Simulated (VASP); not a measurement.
```
CELL_PARAMETERS angstrom
     -2.64000     2.64000     2.64000
      2.64000    -2.64000     2.64000
      2.64000     2.64000    -2.64000
ATOMIC_POSITIONS crystal
  K  0.00000 0.00000 0.00000
```

The base run (VASP): PBE GGA, plane waves, VASP's PBE PAW potentials (set 64). Settings: 400 eV cut-off, 9×9×9 Γ-centred mesh, first-order Methfessel-Paxton smearing of 0.10 eV, potentials K_sv.

The base run took about 7 core-seconds. Costs are core time on shared hosts, one run each; read them as rough ratios.

Pressures at a finite cut-off hold a Pulay part. Here it is small: with K_sv, the pressures at 400, 520 and 800 eV agree to about 0.01 GPa.

```csv
setting,cost over the base run,electronic steps,bands,pressure (GPa)
base run,reference,10,8,0.00
"ENCUT = 520, POTCAR K_pv (PBE.64 set)",within a factor of 2,10,7,0.01
ENCUT = 520,within a factor of 2,11,8,-0.01
ENCUT = 800,?,10,8,0.00
```

Fill in the missing entries.

- ENCUT = 800, cost over the base run: about 3 times

Left out are runs that failed, have no time on record or changed the cell.

The compound is K in the bcc structure. The cell was not relaxed at this level.
